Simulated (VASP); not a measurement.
All values below come from PBE GGA, VASP's PBE PAW potentials (set 64) (plane waves; VASP).

Input for VASP

**INCAR**
```
# general
SYSTEM =Al31As33
PREC   =Normal
ENCUT  =400   # plane-wave cut-off (eV)
LREAL  =Auto
LASPH  =.TRUE.   # aspherical one-centre terms
ISYM   =0
NELECT =259.0

# electronic loop
EDIFF  =1E-5   # SCF stop (eV)
NELM   =100
NELMIN =4
ALGO   =Fast
LMAXMIX=4

# smearing
ISMEAR =0   # Gaussian
SIGMA  =0.05   # width (eV)

# functional
GGA    =PE

# spin
ISPIN  =2   # spin-polarised
MAGMOM =64*0.0156
NUPDOWN=1

# ions
IBRION =2
NSW    =60   # most ionic steps
ISIF   =2   # forces and stress, cell fixed
EDIFFG =-0.03   # ionic stop

# output
LWAVE  =.TRUE.
LCHARG =.FALSE.
LORBIT =10
```

### POSCAR
```
Al31As33
1
   11.4648462108     0.0000000000     0.0000000000
    0.0000000000    11.4648462108    -0.0000000000
   -0.0000000000    -0.0000000000    11.4648462108
Al As
31 33
Direct
  0.5000000000   0.0000000000   0.0000000000
  0.7500000000   0.2500000000   0.0000000000
  0.7500000000   0.0000000000   0.2500000000
  0.0000000000   0.0000000000   0.0000000000
  0.2500000000   0.2500000000   0.0000000000
  0.5000000000   0.5000000000   0.0000000000
  0.7500000000   0.7500000000   0.0000000000
  0.2500000000   0.0000000000   0.2500000000
  0.5000000000   0.2500000000   0.2500000000
  0.7500000000   0.5000000000   0.2500000000
  0.5000000000   0.0000000000   0.5000000000
  0.7500000000   0.2500000000   0.5000000000
  0.7500000000   0.0000000000   0.7500000000
  0.0000000000   0.5000000000   0.0000000000
  0.2500000000   0.7500000000   0.0000000000
  0.0000000000   0.2500000000   0.2500000000
  0.2500000000   0.5000000000   0.2500000000
  0.5000000000   0.7500000000   0.2500000000
  0.0000000000   0.0000000000   0.5000000000
  0.2500000000   0.2500000000   0.5000000000
  0.7500000000   0.7500000000   0.5000000000
  0.2500000000   0.0000000000   0.7500000000
  0.5000000000   0.2500000000   0.7500000000
  0.7500000000   0.5000000000   0.7500000000
  0.0000000000   0.7500000000   0.2500000000
  0.0000000000   0.5000000000   0.5000000000
  0.2500000000   0.7500000000   0.5000000000
  0.0000000000   0.2500000000   0.7500000000
  0.2500000000   0.5000000000   0.7500000000
  0.5000000000   0.7500000000   0.7500000000
  0.0000000000   0.7500000000   0.7500000000
  0.6250000000   0.1250000000   0.1250000000
  0.8750000000   0.3750000000   0.1250000000
  0.8750000000   0.1250000000   0.3750000000
  0.1250000000   0.1250000000   0.1250000000
  0.3750000000   0.3750000000   0.1250000000
  0.6250000000   0.6250000000   0.1250000000
  0.8750000000   0.8750000000   0.1250000000
  0.3750000000   0.1250000000   0.3750000000
  0.6254120000   0.3791280000   0.3785100000
  0.8750000000   0.6250000000   0.3750000000
  0.6250000000   0.1250000000   0.6250000000
  0.8750000000   0.3750000000   0.6250000000
  0.8750000000   0.1250000000   0.8750000000
  0.1250000000   0.6250000000   0.1250000000
  0.3750000000   0.8750000000   0.1250000000
  0.1250000000   0.3750000000   0.3750000000
  0.3759340000   0.6266860000   0.3753560000
  0.6250000000   0.8750000000   0.3750000000
  0.1250000000   0.1250000000   0.6250000000
  0.3760720000   0.3791380000   0.6264630000
  0.4995310000   0.4975660000   0.5034070000
  0.6228980000   0.6213820000   0.6265360000
  0.8750000000   0.8750000000   0.6250000000
  0.3750000000   0.1250000000   0.8750000000
  0.6250000000   0.3750000000   0.8750000000
  0.8750000000   0.6250000000   0.8750000000
  0.1250000000   0.8750000000   0.3750000000
  0.1250000000   0.6250000000   0.6250000000
  0.3750000000   0.8750000000   0.6250000000
  0.1250000000   0.3750000000   0.8750000000
  0.3750000000   0.6250000000   0.8750000000
  0.6250000000   0.8750000000   0.8750000000
  0.1250000000   0.8750000000   0.8750000000
```

File KPOINTS:
```
Automatic
0
G
  1 1 1
```

POTCAR, in this order: Al As (PBE.64 set). Program: vasp_gam.

What VASP printed:

File OSZICAR:
```
...
RMM:   4    -0.290745086076E+03   -0.43088E-03   -0.13522E-02   664   0.191E-01    0.175E-01
RMM:   5    -0.290745107657E+03   -0.21582E-04   -0.32321E-03   652   0.979E-02    0.470E-02
RMM:   6    -0.290745181519E+03   -0.73862E-04   -0.77310E-04   706   0.457E-02    0.249E-02
RMM:   7    -0.290745181150E+03    0.36961E-06   -0.19389E-04   613   0.222E-02    0.131E-02
RMM:   8    -0.290745184758E+03   -0.36090E-05   -0.35316E-05   452   0.106E-02
   2 F= -.29074518E+03 E0= -.29073283E+03  d E =-.304514E+00  mag=     1.0000
       N       E                     dE             d eps       ncg     rms          rms(c)
DAV:   1    -0.290774487180E+03   -0.29306E-01   -0.92538E+00   672   0.485E+00    0.102E+00
RMM:   2    -0.290830419903E+03   -0.55933E-01   -0.63397E-01   648   0.115E+00    0.372E-01
RMM:   3    -0.290839931380E+03   -0.95115E-02   -0.98156E-02   663   0.477E-01    0.281E-01
RMM:   4    -0.290840275543E+03   -0.34416E-03   -0.12406E-02   662   0.187E-01    0.151E-01
RMM:   5    -0.290840317063E+03   -0.41520E-04   -0.26898E-03   654   0.929E-02    0.421E-02
RMM:   6    -0.290840382433E+03   -0.65371E-04   -0.65913E-04   705   0.435E-02    0.224E-02
RMM:   7    -0.290840386141E+03   -0.37081E-05   -0.15218E-04   606   0.205E-02    0.108E-02
RMM:   8    -0.290840389321E+03   -0.31792E-05   -0.26723E-05   436   0.973E-03
   3 F= -.29084039E+03 E0= -.29083011E+03  d E =-.399719E+00  mag=     1.0000
       N       E                     dE             d eps       ncg     rms          rms(c)
DAV:   1    -0.290875243209E+03   -0.34857E-01   -0.98249E-01   688   0.183E+00    0.322E-01
RMM:   2    -0.290881618091E+03   -0.63749E-02   -0.78150E-02   648   0.464E-01    0.144E-01
RMM:   3    -0.290882839583E+03   -0.12215E-02   -0.13764E-02   671   0.205E-01    0.111E-01
RMM:   4    -0.290882807900E+03    0.31684E-04   -0.18526E-03   656   0.857E-02    0.601E-02
RMM:   5    -0.290882856148E+03   -0.48248E-04   -0.65206E-04   651   0.494E-02    0.228E-02
RMM:   6    -0.290882870894E+03   -0.14746E-04   -0.16418E-04   685   0.250E-02    0.173E-02
RMM:   7    -0.290882872328E+03   -0.14345E-05   -0.51934E-05   536   0.133E-02
   4 F= -.29088287E+03 E0= -.29087766E+03  d E =-.424830E-01  mag=     1.0000
       N       E                     dE             d eps       ncg     rms          rms(c)
DAV:   1    -0.290890403433E+03   -0.75325E-02   -0.63800E-01   688   0.148E+00    0.252E-01
RMM:   2    -0.290894132506E+03   -0.37291E-02   -0.49553E-02   648   0.376E-01    0.109E-01
RMM:   3    -0.290894918545E+03   -0.78604E-03   -0.86376E-03   678   0.164E-01    0.848E-02
RMM:   4    -0.290894922432E+03   -0.38865E-05   -0.10527E-03   664   0.668E-02    0.478E-02
RMM:   5    -0.290894943239E+03   -0.20807E-04   -0.35904E-04   652   0.383E-02    0.175E-02
RMM:   6    -0.290894948538E+03   -0.52992E-05   -0.83610E-05   603   0.193E-02
   5 F= -.29089495E+03 E0= -.29089227E+03  d E =-.545592E-01  mag=     1.0000
       N       E                     dE             d eps       ncg     rms          rms(c)
DAV:   1    -0.290902354672E+03   -0.74114E-02   -0.52646E-01   688   0.136E+00    0.238E-01
RMM:   2    -0.290905479792E+03   -0.31251E-02   -0.39349E-02   648   0.344E-01    0.863E-02
RMM:   3    -0.290906044676E+03   -0.56488E-03   -0.62999E-03   662   0.147E-01    0.632E-02
RMM:   4    -0.290906055849E+03   -0.11173E-04   -0.89715E-04   655   0.607E-02    0.321E-02
RMM:   5    -0.290906075715E+03   -0.19865E-04   -0.23708E-04   667   0.314E-02    0.153E-02
RMM:   6    -0.290906081005E+03   -0.52900E-05   -0.55222E-05   511   0.153E-02
   6 F= -.29090608E+03 E0= -.29090515E+03  d E =-.111325E-01  mag=     1.0000
       N       E                     dE             d eps       ncg     rms          rms(c)
DAV:   1    -0.290906407898E+03   -0.33218E-03   -0.42997E-02   720   0.389E-01    0.685E-02
RMM:   2    -0.290906662448E+03   -0.25455E-03   -0.32715E-03   648   0.995E-02    0.256E-02
RMM:   3    -0.290906707263E+03   -0.44815E-04   -0.51608E-04   661   0.428E-02    0.184E-02
RMM:   4    -0.290906709772E+03   -0.25087E-05   -0.85354E-05   612   0.183E-02
   7 F= -.29090671E+03 E0= -.29090604E+03  d E =-.117612E-01  mag=     1.0000
       N       E                     dE             d eps       ncg     rms          rms(c)
DAV:   1    -0.290908481262E+03   -0.17740E-02   -0.76651E-02   688   0.523E-01    0.894E-02
RMM:   2    -0.290908884459E+03   -0.40320E-03   -0.52262E-03   648   0.125E-01    0.324E-02
RMM:   3    -0.290908986818E+03   -0.10236E-03   -0.10707E-03   674   0.552E-02    0.253E-02
RMM:   4    -0.290908987695E+03   -0.87689E-06   -0.10779E-04   653   0.218E-02    0.138E-02
RMM:   5    -0.290908989470E+03   -0.17751E-05   -0.32402E-05   447   0.121E-02
   8 F= -.29090899E+03 E0= -.29090840E+03  d E =-.227970E-02  mag=     1.0000
       N       E                     dE             d eps       ncg     rms          rms(c)
DAV:   1    -0.290909199618E+03   -0.21192E-03   -0.43038E-02   688   0.392E-01    0.688E-02
RMM:   2    -0.290909430693E+03   -0.23107E-03   -0.30035E-03   648   0.946E-02    0.249E-02
RMM:   3    -0.290909490393E+03   -0.59700E-04   -0.60592E-04   670   0.421E-02    0.192E-02
RMM:   4    -0.290909492202E+03   -0.18092E-05   -0.67049E-05   563   0.170E-02
   9 F= -.29090949E+03 E0= -.29090896E+03  d E =-.278243E-02  mag=     1.0000
       N       E                     dE             d eps       ncg     rms          rms(c)
DAV:   1    -0.290910441537E+03   -0.95114E-03   -0.76945E-02   672   0.505E-01    0.723E-02
RMM:   2    -0.290910780107E+03   -0.33857E-03   -0.40700E-03   648   0.108E-01    0.277E-02
RMM:   3    -0.290910873081E+03   -0.92974E-04   -0.87191E-04   670   0.483E-02    0.212E-02
RMM:   4    -0.290910876156E+03   -0.30756E-05   -0.84532E-05   591   0.189E-02
  10 F= -.29091088E+03 E0= -.29091035E+03  d E =-.138395E-02  mag=     1.0000
       N       E                     dE             d eps       ncg     rms          rms(c)
DAV:   1    -0.290911042830E+03   -0.16975E-03   -0.19994E-02   688   0.258E-01    0.368E-02
RMM:   2    -0.290911133534E+03   -0.90704E-04   -0.10738E-03   649   0.560E-02    0.156E-02
RMM:   3    -0.290911159833E+03   -0.26298E-04   -0.23774E-04   651   0.254E-02    0.122E-02
RMM:   4    -0.290911161202E+03   -0.13692E-05   -0.22669E-05   420   0.991E-03
  11 F= -.29091116E+03 E0= -.29091064E+03  d E =-.166900E-02  mag=     1.0000
       N       E                     dE             d eps       ncg     rms          rms(c)
DAV:   1    -0.290910600956E+03    0.55888E-03   -0.81101E-02   656   0.519E-01    0.737E-02
RMM:   2    -0.290910961125E+03   -0.36017E-03   -0.42964E-03   648   0.111E-01    0.286E-02
RMM:   3    -0.290911059872E+03   -0.98747E-04   -0.91915E-04   670   0.496E-02    0.221E-02
RMM:   4    -0.290911063141E+03   -0.32695E-05   -0.89640E-05   604   0.194E-02
  12 F= -.29091106E+03 E0= -.29091055E+03  d E =-.157094E-02  mag=     1.0000
       N       E                     dE             d eps       ncg     rms          rms(c)
DAV:   1    -0.290911055828E+03    0.40436E-05   -0.32484E-02   656   0.328E-01    0.466E-02
RMM:   2    -0.290911196155E+03   -0.14033E-03   -0.16839E-03   648   0.695E-02    0.162E-02
RMM:   3    -0.290911230172E+03   -0.34017E-04   -0.33370E-04   665   0.300E-02    0.124E-02
RMM:   4    -0.290911230180E+03   -0.84146E-08   -0.33519E-05   445   0.116E-02
  13 F= -.29091123E+03 E0= -.29091071E+03  d E =-.173798E-02  mag=     1.0000
       N       E                     dE             d eps       ncg     rms          rms(c)
DAV:   1    -0.290911716917E+03   -0.48674E-03   -0.75544E-02   656   0.496E-01    0.735E-02
RMM:   2    -0.290912049598E+03   -0.33268E-03   -0.40135E-03   648   0.107E-01    0.268E-02
RMM:   3    -0.290912129584E+03   -0.79986E-04   -0.79531E-04   665   0.469E-02    0.202E-02
RMM:   4    -0.290912131297E+03   -0.17131E-05   -0.87696E-05   604   0.188E-02
  14 F= -.29091213E+03 E0= -.29091169E+03  d E =-.901117E-03  mag=     1.0000
```

### OUTCAR
```
------------------------ aborting loop because EDIFF is reached ----------------------------------------
  FORCE on cell =-STRESS in cart. coord.  units (eV):
  Direction    XX          YY          ZZ          XY          YZ          ZX
  --------------------------------------------------------------------------------------
  Total       13.8184832     13.8202636     13.8350905      0.0134712     -0.0549000      0.0369607
  in kB       14.6915040     14.6933969     14.7091605      0.0143222     -0.0583685      0.0392958
  external PRESSURE =      14.6980204 kB  Pullay stress =       0.0000000 kB
  volume of cell :     1506.97
      direct lattice vectors                 reciprocal lattice vectors
    11.464846211  0.000000000  0.000000000     0.087223150  0.000000000  0.000000000
     0.000000000 11.464846211  0.000000000     0.000000000  0.087223150  0.000000000
     0.000000000  0.000000000 11.464846211     0.000000000  0.000000000  0.087223150
  FREE ENERGIE OF THE ION-ELECTRON SYSTEM (eV)
  ---------------------------------------------------
  free  energy   TOTEN  =      -290.9121312973 eV

  energy  without entropy=     -290.9112550717  energy(sigma->0) =     -290.91169318

 total charge

# of ion       s       p       d       tot
------------------------------------------
    1        0.409   0.358   0.000   0.768
    2        0.394   0.362   0.000   0.756
    3        0.394   0.362   0.000   0.756
    4        0.394   0.362   0.000   0.757
    5        0.394   0.362   0.000   0.756
    6        0.394   0.362   0.000   0.756
    7        0.394   0.362   0.000   0.756
    8        0.394   0.363   0.000   0.757
    9        0.395   0.365   0.000   0.760
   10        0.395   0.366   0.000   0.760
   11        0.394   0.362   0.000   0.756
   12        0.394   0.366   0.000   0.760
   13        0.394   0.362   0.000   0.756
   14        0.409   0.358   0.000   0.768
   15        0.394   0.362   0.000   0.756
   16        0.394   0.362   0.000   0.756
   17        0.394   0.365   0.000   0.759
   18        0.394   0.365   0.000   0.759
   19        0.409   0.358   0.000   0.768
   20        0.395   0.365   0.000   0.760
   21        0.395   0.365   0.000   0.760
   22        0.394   0.362   0.000   0.756
   23        0.394   0.366   0.000   0.760
   24        0.394   0.366   0.000   0.760
   25        0.394   0.362   0.000   0.756
   26        0.394   0.362   0.000   0.756
   27        0.394   0.365   0.000   0.759
   28        0.394   0.362   0.000   0.756
   29        0.395   0.366   0.000   0.760
   30        0.395   0.365   0.000   0.760
   31        0.394   0.362   0.000   0.756
   32        1.190   1.680   0.024   2.894
   33        1.190   1.680   0.024   2.894
   34        1.193   1.671   0.022   2.886
   35        1.185   1.681   0.023   2.889
   36        1.185   1.682   0.023   2.890
   37        1.185   1.682   0.023   2.889
   38        1.185   1.681   0.023   2.889
   39        1.187   1.672   0.021   2.881
   40        1.208   1.620   0.028   2.857
   41        1.187   1.672   0.021   2.880
   42        1.185   1.681   0.023   2.889
   43        1.185   1.681   0.023   2.889
   44        1.187   1.671   0.021   2.880
   45        1.189   1.681   0.024   2.894
   46        1.189   1.681   0.024   2.894
   47        1.185   1.682   0.023   2.890
   48        1.215   1.605   0.025   2.844
   49        1.185   1.681   0.023   2.889
   50        1.190   1.680   0.024   2.894
   51        1.208   1.620   0.028   2.857
   52        1.382   1.251   0.037   2.670
   53        1.208   1.620   0.028   2.857
   54        1.190   1.680   0.024   2.894
   55        1.193   1.671   0.022   2.886
   56        1.185   1.681   0.023   2.889
   57        1.193   1.671   0.022   2.885
   58        1.189   1.681   0.024   2.894
   59        1.185   1.682   0.023   2.890
   60        1.185   1.682   0.023   2.890
   61        1.190   1.680   0.024   2.894
   62        1.187   1.672   0.021   2.881
   63        1.190   1.680   0.024   2.894
   64        1.185   1.681   0.023   2.889
--------------------------------------------------
tot         51.736  65.969   0.794 118.499

 magnetization (x)

# of ion       s       p       d       tot
------------------------------------------
    1       -0.000   0.002   0.000   0.002
    2        0.000   0.002   0.000   0.002
    3        0.000   0.002   0.000   0.002
    4        0.000   0.002   0.000   0.002
    5        0.000   0.002   0.000   0.002
    6        0.000   0.002   0.000   0.003
    7        0.000   0.002   0.000   0.002
    8        0.000   0.002   0.000   0.002
    9        0.000   0.002   0.000   0.002
   10        0.000   0.002   0.000   0.002
   11        0.000   0.002   0.000   0.003
   12        0.000   0.003   0.000   0.003
   13        0.000   0.002   0.000   0.002
   14       -0.000   0.002   0.000   0.002
   15        0.000   0.002   0.000   0.002
   16        0.000   0.002   0.000   0.002
   17        0.000   0.004   0.000   0.004
...
```
(Selected blocks of OUTCAR.)

CONTCAR:
```
Al31As33
   1.00000000000000
    11.4648462107999993    0.0000000000000000    0.0000000000000000
     0.0000000000000000   11.4648462107999993    0.0000000000000000
     0.0000000000000000    0.0000000000000000   11.4648462107999993
  Al              As
    31    33
Direct
     0.5002780293153626    0.9996111729524743    0.0007156792442631
     0.7495737455172097    0.2504812891712309    0.0012740008641433
     0.7496607070355479    0.9997890618330840    0.2495233698809724
     0.0004549524732836    0.9996311228280718    0.0005570733790803
     0.2494595905960362    0.2504570386590887    0.0004105058728014
     0.5006618972305401    0.4994240189637369    0.0009492190774695
     0.7496394629786147    0.7507078849008714    0.0002850185599970
     0.2493797546545806    0.9992859450773474    0.2494687152770050
     0.4998947857194736    0.2490682529536643    0.2475648544169111
     0.7510538413526869    0.5002866743762659    0.2475509237539624
     0.5006754818070915    0.9992964139831031    0.5007882372267332
     0.7506910506181071    0.2493919465509509    0.5011180310464199
     0.7494882203467720    0.9990121139528777    0.7495878210535371
     0.0003732627478652    0.4997768727878865    0.0007467531709128
     0.2493138383104930    0.7507784649721737    0.0010471715591587
     0.0002999409886969    0.2504647036521378    0.2495223435288728
     0.2479887720600211    0.5000938492122798    0.2481013196346546
     0.5000115053978547    0.7521044269295092    0.2480868043976623
     0.0003716755967694    0.9995677359713139    0.5004026632882655
     0.2473696525260524    0.2489503070384795    0.5000406835273646
     0.7509710016597489    0.7525487861510820    0.4999868648212814
     0.2493941635956065    0.9998300473127529    0.7496820330736574
     0.5009635549822351    0.2493347384896748    0.7508689466187914
     0.7507151259761455    0.4989375212407993    0.7508369626692819
     0.0009053417879549    0.7507855213660469    0.2494501521499912
     0.0008841485301699    0.4994230740142174    0.5007825303290270
     0.2479141914131910    0.7521707028605138    0.5001008226551840
     0.0010871530217687    0.2505474644355099    0.7496096567836543
     0.2472008293930719    0.5003177862846873    0.7514294173766192
     0.4997360279007488    0.7527168888811075    0.7512863831165512
     0.0001755932528421    0.7507003495841624    0.7496680685265604
     0.6252141670040601    0.1246198247363899    0.1249579414780120
     0.8753892053518365    0.3748559765902006    0.1250011234537053
     0.8750158018300600    0.1250649733287591    0.3749266008669594
     0.1249879409384064    0.1249997281074630    0.1250507663801282
     0.3746979702928597    0.3751658851311089    0.1251100028228155
     0.6249497753704223    0.6254170585196104    0.1250625150865403
     0.8750741576576861    0.8750851785261865    0.1250174853224225
     0.3749739506325062    0.1250920681384880    0.3750798250445016
     0.6320638745108674    0.3681221849222496    0.3674531569878896
     0.8750666771040420    0.6251317278374262    0.3750547767243534
     0.6250236821606282    0.1250821659759618    0.6251150637086901
     0.8750730102358133    0.3749904366516787    0.6251213382238263
     0.8749517261604266    0.1250923149011565    0.8750069277559627
     0.1244843864270007    0.6253608859468557    0.1246427733626622
     0.3746818027633168    0.8755888431263786    0.1246915161256753
     0.1250453405377193    0.3751297761259866    0.3747941951793730
     0.3693764846407014    0.6307654360202670    0.3694835152260618
     0.6249376350740847    0.8750515627112623    0.3747957870036666
     0.1247118272326039    0.1245630745942313    0.6252781658549295
     0.3669824665173039    0.3679403365512393    0.6325586265663286
     0.5043909019780419    0.4954734557360310    0.5049353144398439
     0.6320365161146343    0.6328557253665636    0.6324290584977275
     0.8753506846344760    0.8752322060446396    0.6252543011290743
     0.3748373987487676    0.1249888532519771    0.8751583499309283
     0.6250631596461835    0.3749327177620770    0.8751956186265973
     0.8750513557303981    0.6251925698933193    0.8751237925360226
     0.1245052697198530    0.8756733871728261    0.3747916937314074
     0.1249969093150499    0.6254190755241690    0.6250424346394649
     0.3746485288948078    0.8750821799007308    0.6250063127930103
     0.1246740044896334    0.3748543555159564    0.8757343378562108
     0.3748855936535794    0.6251518760944880    0.8752294995963932
     0.6251780725953756    0.8753514440317746    0.8755989086892536
     0.1249394232503070    0.8750805378754399    0.8751272474787757
```

The cell is charged, with a uniform compensating background. The supercell is sampled at Γ alone, which is coarse: total energies, pressure and levels can be off, energies of defects by several tenths of an eV.

The cell is a supercell with a defect, built from AlAs (zinc blende): As_Al, charge -1. The extra electron is spread over the whole cell (no site moment is above about 0.03 μB, though the total is held at 1 μB), so this is closer to an electron in the conduction band than to a charge state localised on the antisite. The printed energy has no correction for the charge.
